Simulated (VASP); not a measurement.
A VASP calculation is set up with these files.

INCAR:
```
SYSTEM = RhC
PREC = Accurate
ENCUT = 520
EDIFF = 1E-6
NELM = 25
ALGO = VeryFast
LREAL = .FALSE.
LASPH = .TRUE.
ISMEAR = 0
SIGMA = 0.05
GGA = PE
LMAXMIX = 4
LWAVE = .FALSE.
LCHARG = .FALSE.
ISIF = 2
HFSCREEN = 0.2
AEXX = 0.25
LHFCALC = .TRUE.
PRECFOCK = Fast
ISYM = 3
```

File POSCAR:
```
RhC
1
    3.7205760000     0.0000000000     0.0000000000
   -1.8602880000     3.2221140000     0.0000000000
    0.0000000000     0.0000000000     5.1855730000
Rh C
2 2
Direct
  0.0000000000   0.0000000000   0.0000000000
  0.0000000000   0.0000000000   0.5000000000
  0.3333330000   0.6666670000   0.2500000000
  0.6666670000   0.3333330000   0.7500000000
```

**KPOINTS**
```
Automatic mesh
0
Gamma
2 2 2
0 0 0
```

POTCAR, in this order: Rh_pv C (PBE.64 set). Program: vasp_std.

Output

**standard output**
```
 POSCAR found type information on POSCAR RhC
 POSCAR found :  2 types and       4 ions
 Reading from existing POTCAR
 Reading from existing POTCAR
 LDA part: xc-table for (Slater+PW92), standard interpolation
 POSCAR, INCAR and KPOINTS ok, starting setup
 WAVECAR not read
 entering main loop
       N       E                     dE             d eps       ncg     rms          rms(c)
RMM:   1    -0.142005546076E+04   -0.14201E+04   -0.21582E+04    92   0.154E+03
RMM:   2    -0.182895571590E+04   -0.40890E+03   -0.67988E+03    92   0.476E+02
RMM:   3    -0.170163529522E+04    0.12732E+03   -0.95823E+02    92   0.199E+02
RMM:   4    -0.170745871643E+04   -0.58234E+01   -0.15119E+02    92   0.791E+01
RMM:   5    -0.170876203765E+04   -0.13033E+01   -0.50550E+01    92   0.437E+01
RMM:   6    -0.170996708956E+04   -0.12051E+01   -0.27089E+01    92   0.283E+01
RMM:   7    -0.171121789062E+04   -0.12508E+01   -0.19446E+01    92   0.222E+01
RMM:   8    -0.171165465972E+04   -0.43677E+00   -0.13900E+01    92   0.174E+01
RMM:   9    -0.171251252577E+04   -0.85787E+00   -0.15373E+01   324   0.153E+01
RMM:  10    -0.171287865924E+04   -0.36613E+00   -0.10051E+01   332   0.895E+00
RMM:  11    -0.171287492836E+04    0.37309E-02   -0.10447E+01   333   0.861E+00
RMM:  12    -0.171294106510E+04   -0.66137E-01   -0.10253E+01   334   0.838E+00    0.958E+00
RMM:  13     0.150646510732E+03    0.18636E+04   -0.45122E+01   332   0.465E+01    0.166E+01
RMM:  14     0.143469587913E+03   -0.71769E+01   -0.60093E+01   331   0.430E+01    0.182E+01
RMM:  15     0.142440146177E+03   -0.10294E+01   -0.74247E+01   332   0.455E+01    0.278E+01
RMM:  16     0.114198242480E+03   -0.28242E+02   -0.22302E+02   350   0.926E+01    0.524E+01
RMM:  17     0.119021143126E+03    0.48229E+01   -0.28276E+02   368   0.114E+02    0.538E+01
RMM:  18     0.121664919661E+03    0.26438E+01   -0.22598E+02   368   0.107E+02    0.432E+01
RMM:  19     0.118179851094E+03   -0.34851E+01   -0.24359E+02   368   0.108E+02    0.467E+01
RMM:  20     0.119652315487E+03    0.14725E+01   -0.23998E+02   368   0.109E+02    0.448E+01
RMM:  21     0.118409514253E+03   -0.12428E+01   -0.24463E+02   368   0.109E+02    0.458E+01
RMM:  22     0.119644357980E+03    0.12348E+01   -0.23780E+02   368   0.109E+02    0.450E+01
RMM:  23     0.118457806582E+03   -0.11866E+01   -0.24138E+02   368   0.109E+02    0.453E+01
RMM:  24     0.119639261683E+03    0.11815E+01   -0.23531E+02   368   0.108E+02    0.451E+01
RMM:  25     0.118373796388E+03   -0.12655E+01   -0.24183E+02   368   0.109E+02

 -----------------------------------------------------------------------------
|                                                                             |
|           W    W    AA    RRRRR   N    N  II  N    N   GGGG   !!!           |
|           W    W   A  A   R    R  NN   N  II  NN   N  G    G  !!!           |
|           W    W  A    A  R    R  N N  N  II  N N  N  G       !!!           |
|           W WW W  AAAAAA  RRRRR   N  N N  II  N  N N  G  GGG   !            |
|           WW  WW  A    A  R   R   N   NN  II  N   NN  G    G                |
|           W    W  A    A  R    R  N    N  II  N    N   GGGG   !!!           |
|                                                                             |
|     The electronic self-consistency was not achieved in the given           |
|     number of steps (NELM). The forces and other quantities evaluated       |
|     might not be reliable so examine the results carefully. If you find     |
|     spurious results, we suggest increasing NELM, if you were close to      |
|     convergence or switching to a different ALGO or adjusting the           |
|     density mixing parameters otherwise.                                    |
|                                                                             |
 -----------------------------------------------------------------------------

   1 F= 0.11837380E+03 E0= 0.11837819E+03  d E =-.878392E-02
```

### OUTCAR
```
------------------------ aborting loop EDIFF was not reached (unconverged)  ----------------------------
  FORCE on cell =-STRESS in cart. coord.  units (eV):
  Direction    XX          YY          ZZ          XY          YZ          ZX
  --------------------------------------------------------------------------------------
  Total      -47.1021410    -47.1021606   -170.6050297      0.0000000      0.0000000      0.0000000
  in kB    -1213.9572590  -1213.9577618  -4396.9808933      0.0000000      0.0000000      0.0000000
  external PRESSURE =   -2274.9653047 kB  Pullay stress =       0.0000000 kB
  volume of cell :       62.17
      direct lattice vectors                 reciprocal lattice vectors
     3.720576000  0.000000000  0.000000000     0.268775587  0.155177626  0.000000000
    -1.860288000  3.222114000  0.000000000     0.000000000  0.310355251  0.000000000
     0.000000000  0.000000000  5.185573000     0.000000000  0.000000000  0.192842720
 POSITION                                       TOTAL-FORCE (eV/Angst)
 -----------------------------------------------------------------------------------
      0.00000      0.00000      0.00000         0.000000      0.000000     -0.000000
      0.00000      0.00000      2.59279        -0.000000      0.000000     -0.000000
     -0.00000      2.14808      1.29639        -0.000000      0.000000      0.000000
      1.86029      1.07404      3.88918        -0.000000     -0.000000     -0.000000
 -----------------------------------------------------------------------------------
    total drift:                                0.136090     -0.422830      1.955921
  FREE ENERGIE OF THE ION-ELECTRON SYSTEM (eV)
  ---------------------------------------------------
  free  energy   TOTEN  =       118.3737963881 eV

  energy  without entropy=      118.3825803085  energy(sigma->0) =      118.37818835

  exchange ACFDT corr.  =        -0.04031604  see jH, gK, PRB 81, 115126
```
(Selected blocks of OUTCAR.)

Problem. From input and log, find the fault in this run and mend it.

Solution. The cause: a hybrid functional was run with ALGO = VeryFast. The run did not converge; its last values are not results. Against the sound run, the energy per atom (σ→0) rises by 36.870 eV/atom; the pressure falls by 181.13 GPa. To mend it, set ALGO = Normal and raise NELM to 100, since the mended run needs 26 steps, just over the old limit of 25.

The mended run (HSE06 screened hybrid, plane waves, VASP's PBE PAW potentials (set 64)) converges, and its OSZICAR ends with
```
   1 F= -.29101039E+02 E0= -.29101039E+02  d E =-.256852E-12
```

The structure was generated: RhC was put into the NiAs type (P6_3/mmc), which need not be its known phase. The cell was not relaxed at this level.
